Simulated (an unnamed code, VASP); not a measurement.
**Te2Pd in two plane-wave programs**

One calculation is typed for both programs; each brings its own data sets. How far apart do they land? The cell is taken from a series of runs on this material, whose earlier steps may have relaxed, scaled, displaced or heated it; both programs get it as it stands.

Main program and level: unnamed code; plane waves, with VASP 6.6.1 beside it; LDA.

## Step 1: Set-up

The cell holds 3 atoms: 1 Pd and 2 Te. Cell: a = 3.675 Å, b = 3.675 Å, c = 31.000 Å, α = 90.0°, β = 90.0°, γ = 120.0°. Vacuum lies along c.

## Step 2: VASP: zone-centre phonons, LDA

Second derivatives magnify differences that forces hide, and they need a tight electronic threshold.

Lines of VASP's logs that name or quote its potential files are left out.

Contents of INCAR:

```
SYSTEM = Te2Pd
PREC = Accurate
ENCUT = 500
EDIFF = 1E-08
NELM = 120
ISMEAR = 1
SIGMA = 0.2
LREAL = .FALSE.
ALGO = Normal
GGA = PW92
NBANDS = 17
LASPH = .TRUE.
LORBIT = 11
LWAVE = .FALSE.
LCHARG = .FALSE.
ISIF = 2
IBRION = 8
GGA_COMPAT = .FALSE.
NELMDL = -8
KPAR = 2
```

Contents of POSCAR:

```
Te2Pd
1.0
    3.6753716511      0.0000000000      0.0000000000
   -1.8376858255      3.1829652182      0.0000000000
    0.0000000000      0.0000000000     31.0000000000
Pd Te
1 2
Direct
    0.3333333333      0.6666666667      0.3225806452
    0.6666666666      0.3333333334      0.3744813552
    0.6666666666      0.3333333334      0.2706799352
```

Contents of KPOINTS:

```
Automatic mesh
0
Gamma
15 15 1
0 0 0
```

Potentials, in the order of the species: Pd and Te (LDA family, release 64).

The run is started by

```sh
$ mpirun -np 2 vasp_std
```

Numbers of over 12 decimals in the logs are rounded to 6 here.

The log of the run:

```text
[banner, memory and clock lines left out]
running    2 mpi-ranks, on    1 nodes
 distrk:  each k-point on    1 cores,    2 groups
 distr:  one band on    1 cores,    1 groups

 POSCAR found type information on POSCAR PdTe
 POSCAR found :  2 types and       3 ions
|                                                                             |
|               ----> ADVICE to this user running VASP <----                  |
|                                                                             |
|     You enforced a specific xc type in the INCAR file but a different       |
|     [... a line on the potential file left out ...]
|     I HOPE YOU KNOW WHAT YOU ARE DOING!                                     |
|                                                                             |

 LDA part: xc-table for (Slater(with rela. corr.)+PW92), standard interpolation
 POSCAR, INCAR and KPOINTS ok, starting setup
 FFT: planning ... GRIDC
 FFT: planning ... GRID_SOFT
 FFT: planning ... GRID
 WAVECAR not read
 entering main loop
       N       E                     dE             d eps       ncg     rms          rms(c)
DAV:   1     0.157981163596E+03    0.15798E+03   -0.65889E+03   918   0.869E+02
DAV:   2    -0.247199946541E+00   -0.15823E+03   -0.15020E+03  1376   0.162E+02
DAV:   3    -0.141758450397E+02   -0.13929E+02   -0.13794E+02  1087   0.582E+01
DAV:   4    -0.144970709214E+02   -0.32123E+00   -0.32057E+00  1428   0.988E+00
DAV:   5    -0.145007688760E+02   -0.36980E-02   -0.36978E-02  1484   0.104E+00
DAV:   6    -0.145008575223E+02   -0.88646E-04   -0.88645E-04  1434   0.101E-01
DAV:   7    -0.145008603803E+02   -0.28580E-05   -0.28582E-05  1481   0.170E-02
DAV:   8    -0.145008604941E+02   -0.11377E-06   -0.11353E-06  1474   0.237E-03    0.128E+01
DAV:   9    -0.142876162249E+02    0.21324E+00   -0.77258E-01  1065   0.839E+00    0.746E+00
DAV:  10    -0.143398244817E+02   -0.52208E-01   -0.11212E+00  1071   0.108E+01    0.268E+00
DAV:  11    -0.141947990023E+02    0.14503E+00   -0.56124E-01   989   0.803E+00    0.495E-01
DAV:  12    -0.141968811398E+02   -0.20821E-02   -0.35111E-02  1173   0.112E+00    0.391E-01
DAV:  13    -0.141959728339E+02    0.90831E-03   -0.36743E-03  1175   0.600E-01    0.101E-01
DAV:  14    -0.141961338670E+02   -0.16103E-03   -0.22194E-04  1092   0.101E-01    0.776E-02
[...]
DAV:  24    -0.141967232317E+02   -0.70654E-06   -0.18699E-08   898   0.106E-03    0.560E-04
DAV:  25    -0.141967237818E+02   -0.55017E-06   -0.14683E-08   930   0.899E-04    0.372E-04
DAV:  26    -0.141967240736E+02   -0.29173E-06   -0.34409E-09   928   0.318E-04    0.355E-04
DAV:  27    -0.141967241906E+02   -0.11709E-06   -0.12994E-09   924   0.403E-04    0.469E-05
DAV:  28    -0.141967243113E+02   -0.12066E-06   -0.10038E-09   867   0.261E-04    0.226E-04
DAV:  29    -0.141967243309E+02   -0.19586E-07    0.25031E-10   969   0.169E-04    0.125E-04
DAV:  30    -0.141967243557E+02   -0.24813E-07    0.43580E-10   757   0.471E-05    0.804E-05
DAV:  31    -0.141967243623E+02   -0.65484E-08    0.44201E-10   864   0.861E-05
   1 F= -.14196724E+02 E0= -.14192276E+02  d E =-.133437E-01
 Linear response reoptimize wavefunctions to high precision
DAV:   1    -0.141967243680E+02   -0.57148E-08    0.50197E-10   757   0.326E-05
DAV:   2    -0.141967243680E+02   -0.41837E-10    0.53849E-10   913   0.720E-06
 Linear response DOF=           4
 Linear response progress:
  Degree of freedom:   1/  4
       N       E                     dE             d eps       ncg     rms          rms(c)
RMM:   1    -0.259902720886E+00   -0.25990E+00   -0.27697E-01  6813   0.340E+00
RMM:   2    -0.256188488406E+00    0.37142E-02   -0.64864E-03  5880   0.495E-01    0.151E-01
RMM:   3    -0.256418914414E+00   -0.23043E-03   -0.17810E-04  5892   0.941E-02    0.901E-02
RMM:   4    -0.257002532958E+00   -0.58362E-03   -0.30149E-04  6152   0.100E-01    0.168E-02
RMM:   5    -0.256939781817E+00    0.62751E-04   -0.87124E-06  6203   0.206E-02    0.973E-03
RMM:   6    -0.256895604090E+00    0.44178E-04   -0.52353E-06  6312   0.126E-02    0.158E-03
RMM:   7    -0.256898807072E+00   -0.32030E-05   -0.16159E-06  6595   0.476E-03    0.115E-03
RMM:   8    -0.256889886231E+00    0.89208E-05   -0.23754E-06  6584   0.113E-03    0.214E-04
RMM:   9    -0.256888826652E+00    0.10596E-05   -0.60259E-07  6831   0.449E-04    0.884E-05
RMM:  10    -0.256889149290E+00   -0.32264E-06   -0.43948E-07  6857   0.180E-04    0.509E-05
RMM:  11    -0.256889117927E+00    0.31363E-07   -0.15055E-07  6843   0.103E-04    0.141E-05
RMM:  12    -0.256889178025E+00   -0.60098E-07   -0.91811E-08  7099   0.684E-05    0.715E-06
RMM:  13    -0.256889245658E+00   -0.67633E-07   -0.34209E-08  7025   0.610E-05    0.124E-06
RMM:  14    -0.256889249971E+00   -0.43132E-08   -0.23399E-08  6822   0.554E-05    0.113E-06
 first order change of Fermi-energy   0.11671E-03
 force on displaced ion       1 direction 1 :  -6.662   0.001   0.000
 Linear response progress:
  Degree of freedom:   2/  4
       N       E                     dE             d eps       ncg     rms          rms(c)
RMM:   1    -0.284450978652E+00   -0.28445E+00   -0.26898E-01  1713   0.337E+00
RMM:   2    -0.279268284921E+00    0.51827E-02   -0.66221E-03  1415   0.523E-01    0.180E-01
RMM:   3    -0.279485205168E+00   -0.21692E-03   -0.20602E-04  1501   0.101E-01    0.102E-01
RMM:   4    -0.279899679865E+00   -0.41447E-03   -0.17710E-04  1590   0.613E-02    0.551E-02
RMM:   5    -0.279979000541E+00   -0.79321E-04   -0.95304E-05  1611   0.411E-02    0.759E-03
RMM:   6    -0.279970326534E+00    0.86740E-05   -0.26462E-06  1606   0.928E-03    0.550E-03
RMM:   7    -0.279939712268E+00    0.30614E-04   -0.17538E-06  1588   0.715E-03    0.175E-03
RMM:   8    -0.279949812919E+00   -0.10101E-04   -0.19960E-07  1569   0.286E-03    0.627E-04
RMM:   9    -0.279948592093E+00    0.12208E-05   -0.61452E-08  1625   0.985E-04    0.305E-04
RMM:  10    -0.279947357789E+00    0.12343E-05   -0.12153E-09  1628   0.401E-04    0.738E-05
RMM:  11    -0.279947283087E+00    0.74702E-07    0.76005E-09  1634   0.172E-04    0.514E-05
RMM:  12    -0.279947324969E+00   -0.41883E-07    0.42140E-08  1652   0.129E-04    0.289E-05
RMM:  13    -0.279947373931E+00   -0.48962E-07    0.37105E-08  1696   0.905E-05    0.245E-05
RMM:  14    -0.279947453543E+00   -0.79611E-07   -0.58373E-08  1721   0.125E-04    0.202E-05
RMM:  15    -0.279947454717E+00   -0.11745E-08   -0.84086E-08  1759   0.898E-05    0.234E-05
 first order change of Fermi-energy   0.28955E-03
 force on displaced ion       1 direction 3 :  -0.000   0.000  -6.823
 Linear response progress:
  Degree of freedom:   3/  4
       N       E                     dE             d eps       ncg     rms          rms(c)
RMM:   1    -0.399448014221E-01   -0.39945E-01    0.21991E-02  9344   0.103E+00
RMM:   2    -0.393924520166E-01    0.55235E-03   -0.15224E-03  6220   0.222E-01    0.669E-02
RMM:   3    -0.393132670562E-01    0.79185E-04   -0.86693E-05  6208   0.551E-02    0.401E-02
RMM:   4    -0.392398697119E-01    0.73397E-04   -0.15776E-05  6636   0.208E-02    0.149E-02
RMM:   5    -0.392113138624E-01    0.28556E-04   -0.19131E-06  6762   0.676E-03    0.353E-03
RMM:   6    -0.392092146526E-01    0.20992E-05   -0.61446E-08  6916   0.291E-03    0.134E-03
RMM:   7    -0.392088247870E-01    0.38987E-06    0.29899E-07  6939   0.767E-04    0.860E-04
RMM:   8    -0.392085621106E-01    0.26268E-06    0.55763E-08  6958   0.275E-04    0.513E-04
RMM:   9    -0.392083536655E-01    0.20845E-06   -0.58759E-08  6877   0.303E-04    0.482E-05
RMM:  10    -0.392083083056E-01    0.45360E-07   -0.98676E-08  7091   0.111E-04    0.219E-05
RMM:  11    -0.392083045755E-01    0.37300E-08   -0.99895E-08  7029   0.733E-05    0.674E-06
 first order change of Fermi-energy  -0.38998E-04
 force on displaced ion       2 direction 1 :  -3.771   0.001  -0.000
 Linear response progress:
  Degree of freedom:   4/  4
       N       E                     dE             d eps       ncg     rms          rms(c)
RMM:   1    -0.822130686696E-01   -0.82213E-01    0.37846E-02  2109   0.106E+00
RMM:   2    -0.817434358511E-01    0.46963E-03   -0.17178E-03  1524   0.241E-01    0.163E-01
RMM:   3    -0.816740291488E-01    0.69407E-04   -0.17288E-04  1598   0.693E-02    0.104E-01
RMM:   4    -0.816994435628E-01   -0.25414E-04   -0.23083E-04  1635   0.618E-02    0.674E-02
RMM:   5    -0.815922650656E-01    0.10718E-03   -0.86789E-05  1624   0.375E-02    0.127E-02
RMM:   6    -0.815824508742E-01    0.98142E-05   -0.33737E-06  1597   0.943E-03    0.916E-03
RMM:   7    -0.815715215768E-01    0.10929E-04   -0.11161E-06  1626   0.570E-03    0.210E-03
RMM:   8    -0.815732728399E-01   -0.17513E-05   -0.40502E-07  1641   0.350E-03    0.111E-03
RMM:   9    -0.815733311730E-01   -0.58333E-07   -0.40284E-08  1646   0.115E-03    0.599E-04
RMM:  10    -0.815735213567E-01   -0.19018E-06    0.37689E-09  1639   0.460E-04    0.198E-04
RMM:  11    -0.815736361072E-01   -0.11475E-06    0.57535E-08  1653   0.253E-04    0.156E-04
RMM:  12    -0.815738100739E-01   -0.17397E-06   -0.37468E-08  1669   0.216E-04    0.109E-04
RMM:  13    -0.815738234952E-01   -0.13421E-07   -0.95454E-08  1720   0.998E-05    0.621E-05
RMM:  14    -0.815739965259E-01   -0.17303E-06   -0.20827E-08  1734   0.184E-04    0.403E-05
RMM:  15    -0.815740248175E-01   -0.28292E-07   -0.91195E-08  1765   0.105E-04    0.341E-05
RMM:  16    -0.815740312271E-01   -0.64096E-08   -0.10241E-07  1782   0.931E-05    0.666E-06
RMM:  17    -0.815740311981E-01    0.29029E-10   -0.24578E-08  1735   0.799E-05    0.140E-05
 first order change of Fermi-energy  -0.94557E+00
 force on displaced ion       2 direction 3 :   0.000   0.000  -5.466
 Linear response finished
```

Hardware: 2 MPI ranks of Intel Xeon 6975P-C (Granite Rapids), shared host.

Parts of OUTCAR (step 2):

```text
ion  position               nearest neighbor table
   1  0.333  0.667  0.323-   2 2.66   3 2.66   2 2.66   3 2.66   2 2.66   3 2.66
   2  0.667  0.333  0.374-   1 2.66   1 2.66   1 2.66   3 3.22
   3  0.667  0.333  0.271-   1 2.66   1 2.66   1 2.66   2 3.22

  LATTYP: Found a hexagonal cell.
 ALAT       =     3.6753716511
 C/A-ratio  =     8.4345211703

 Subroutine GETGRP returns: Found 12 space group operations
 (whereof  6 operations were pure point group operations)

The static configuration has the point symmetry C_3v.
 The point group associated with its full space group is D_3h.

 Found     27 irreducible k-points:

   k-points           NKPTS =     27   k-points in BZ     NKDIM =     27   number of bands    NBANDS=     17

   dimension x,y,z NGX =    28 NGY =   28 NGZ =  240
   dimension x,y,z NGXF=    56 NGYF=   56 NGZF=  480

   ENCUT  =  500.0 eV  36.75 Ry    6.06 a.u.   6.70  6.70 56.52*2*pi/ulx,y,z

   NELECT =      22.0000    total number of electrons

 k-points in reciprocal lattice and weights: Automatic mesh
   0.00000000  0.00000000  0.00000000       0.004
   0.06666667 -0.00000000  0.00000000       0.027
   0.13333333  0.00000000  0.00000000       0.027
   0.20000000 -0.00000000  0.00000000       0.027
   0.26666667  0.00000000  0.00000000       0.027
   0.33333333  0.00000000  0.00000000       0.027
   0.40000000  0.00000000  0.00000000       0.027
   0.46666667  0.00000000  0.00000000       0.027
   0.06666667  0.06666667  0.00000000       0.027
[...]
0.33333333  0.26666667  0.00000000       0.053
   0.33333333  0.33333333  0.00000000       0.009

 average (electrostatic) potential at core
       1 -83.5470       2 -97.8203       3 -97.8203

  Total        0.2627356      0.2627356      0.0751426      0.0000000      0.0000000      0.0000000
  in kB        1.1607391      1.1607391      0.3319723      0.0000000      0.0000000      0.0000000
  external PRESSURE =       0.8844835 kB  Pullay stress =       0.0000000 kB

  energy-cutoff  :      500.00
  volume of cell :      362.66
      direct lattice vectors                 reciprocal lattice vectors
     3.675371651  0.000000000  0.000000000     0.272081328  0.157086228  0.000000000
    -1.837685825  3.182965218  0.000000000     0.000000000  0.314172456  0.000000000
     0.000000000  0.000000000 31.000000000     0.000000000  0.000000000  0.032258065

 POSITION                                       TOTAL-FORCE (eV/Angst)
 -----------------------------------------------------------------------------------
     -0.00000      2.12198     10.00000         0.000000      0.000000     -0.000000
      1.83769      1.06099     11.60892         0.000000      0.000000      0.025398
      1.83769      1.06099      8.39108        -0.000000      0.000000     -0.025398
 -----------------------------------------------------------------------------------
    total drift:                                0.000001     -0.000000      0.000025

 Eigenvectors and eigenvalues of the dynamical matrix
 ----------------------------------------------------

   1 f  =    4.710548 THz    29.597244 2PiTHz  157.126958 cm-1    19.481251 meV
             X         Y         Z           dx          dy          dz
     -0.000000  2.121977 10.000000    -0.000000   -0.000000   -0.840350
      1.837686  1.060988 11.608922    -0.000000    0.000000    0.383283
      1.837686  1.060988  8.391078     0.000000   -0.000000    0.383283

   2 f  =    4.654183 THz    29.243097 2PiTHz  155.246850 cm-1    19.248148 meV
             X         Y         Z           dx          dy          dz
     -0.000000  2.121977 10.000000    -0.604603   -0.583742    0.000000
      1.837686  1.060988 11.608922     0.275685    0.266173   -0.000000
      1.837686  1.060988  8.391078     0.275685    0.266173    0.000000

   3 f  =    4.654183 THz    29.243097 2PiTHz  155.246850 cm-1    19.248148 meV
             X         Y         Z           dx          dy          dz
     -0.000000  2.121977 10.000000     0.583742   -0.604603   -0.000000
      1.837686  1.060988 11.608922    -0.266173    0.275685    0.000000
      1.837686  1.060988  8.391078    -0.266173    0.275685   -0.000000

   4 f  =    3.797336 THz    23.859363 2PiTHz  126.665482 cm-1    15.704511 meV
             X         Y         Z           dx          dy          dz
     -0.000000  2.121977 10.000000    -0.000000   -0.000000    0.000000
      1.837686  1.060988 11.608922    -0.000000    0.000000    0.707107
      1.837686  1.060988  8.391078     0.000000   -0.000000   -0.707107

   5 f  =    2.842943 THz    17.862737 2PiTHz   94.830367 cm-1    11.757462 meV
             X         Y         Z           dx          dy          dz
     -0.000000  2.121977 10.000000     0.000000    0.000000   -0.000000
      1.837686  1.060988 11.608922     0.508704    0.491142    0.000000
      1.837686  1.060988  8.391078    -0.508704   -0.491142   -0.000000

   6 f  =    2.842943 THz    17.862737 2PiTHz   94.830367 cm-1    11.757462 meV
             X         Y         Z           dx          dy          dz
     -0.000000  2.121977 10.000000     0.000000    0.000000    0.000000
      1.837686  1.060988 11.608922    -0.491142    0.508704   -0.000000
      1.837686  1.060988  8.391078     0.491142   -0.508704    0.000000

   7 f/i=    0.002456 THz     0.015435 2PiTHz    0.081940 cm-1     0.010159 meV
             X         Y         Z           dx          dy          dz
     -0.000000  2.121977 10.000000    -0.000000    0.000000   -0.542044
      1.837686  1.060988 11.608922    -0.000000    0.000000   -0.594217
      1.837686  1.060988  8.391078    -0.000000    0.000000   -0.594217

   8 f/i=    0.002995 THz     0.018816 2PiTHz    0.099890 cm-1     0.012385 meV
             X         Y         Z           dx          dy          dz
     -0.000000  2.121977 10.000000     0.528712   -0.119012   -0.000000
      1.837686  1.060988 11.608922     0.579758   -0.130502   -0.000000
      1.837686  1.060988  8.391078     0.579758   -0.130502   -0.000000

   9 f/i=    0.002995 THz     0.018816 2PiTHz    0.099890 cm-1     0.012385 meV
             X         Y         Z           dx          dy          dz
     -0.000000  2.121977 10.000000     0.119012    0.528712    0.000000
      1.837686  1.060988 11.608922     0.130502    0.579758    0.000000
      1.837686  1.060988  8.391078     0.130502    0.579758    0.000000

 ELASTIC MODULI CONTR FROM IONIC RELAXATION (kBar)
 Direction    XX          YY          ZZ          XY          YZ          ZX
 --------------------------------------------------------------------------------
 XX        -258.4848   -180.3875   -194.2622     -0.0000     -0.0000      0.0000
 YY        -180.3875   -258.4848   -194.2622     -0.0000      0.0000      0.0000
 ZZ        -194.2622   -194.2622   -171.9762     -0.0000     -0.0000      0.0000
 XY          -0.0000     -0.0000     -0.0000    -39.0486      0.0000     -0.0000
 YZ          -0.0000      0.0000     -0.0000      0.0000    -92.2982     -0.0000
 ZX           0.0000      0.0000      0.0000     -0.0000     -0.0000    -86.1411
 --------------------------------------------------------------------------------
```

[end of part 1 of 2]

[Lines on the potential files, build, host, timing and source positions are cut from VASP's logs without a mark.]

[Logs are printed without paths, hosts, clocks, repeated set-up lines and the standing remarks that a program may print on its own settings, such as how far it seeks lower states.]

[Hosts, paths, dates, database ids (printed as entryN), source tags and the programs' standing remarks are cut or masked in the printed files.]

[VASP runs that did not converge can be left out without a line of their own.]
